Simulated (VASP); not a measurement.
All values below come from LDA (Ceperley-Alder, Perdew-Zunger) with spin-orbit coupling, VASP's LDA PAW potentials (set 64) (plane waves; VASP).

The input files of a VASP run:

### INCAR
```
SYSTEM = MnIr
PREC = Accurate
ENCUT = 300
EDIFF = 1E-6
NELM = 100
ALGO = Normal
LREAL = .FALSE.
LASPH = .TRUE.
ISMEAR = -1
SIGMA = 0.136
LMAXMIX = 6
LWAVE = .FALSE.
LCHARG = .FALSE.
ISIF = 2
LSORBIT = .TRUE.
LNONCOLLINEAR = .TRUE.
MAGMOM = 0.0 0.0 4.0 0.0 0.0 0.0
GGA_COMPAT = .FALSE.
LORBIT = 11
```

**KPOINTS**
```
Automatic mesh
0
Gamma
8 8 6
0 0 0
```

### POSCAR
```
MnIr
1
    2.6950940000     0.0000000000     0.0000000000
    0.0000000000     2.6950940000     0.0000000000
    0.0000000000     0.0000000000     3.6018340000
Mn Ir
1 1
Direct
  0.5000000000   0.5000000000   0.5000000000
  0.0000000000   0.0000000000   0.0000000000
```

POTCAR, in this order: Mn_pv Ir (LDA.64 set). Program: vasp_ncl.

Problem. What will the output report for the number of irreducible k-points (NKPTS), largest plane-wave count, number of space-group operations, FFT grid (NGX, NGY, NGZ)?

Solution. 
The number of irreducible k-points (NKPTS) comes out as 72. The largest plane-wave count comes out as 636, the number of space-group operations is 8 and the FFT grid (NGX, NGY, NGZ) comes out as 16 × 16 × 20.

The structure comes from a measured MnIr entry (P4/mmm) of the Crystallography Open Database, whose conditions weren't checked. The cell was scaled from that entry, so its lattice constants are not the measured ones, and it was not relaxed at this level. The run is one of a series of settings (GGA_COMPAT = .FALSE., ISPIN removed, LNONCOLLINEAR = .TRUE., LSORBIT = .TRUE., MAGMOM = 0.0 0.0 4.0 0.0 0.0 0.0, program vasp_ncl against the base run), some of them coarse on purpose.
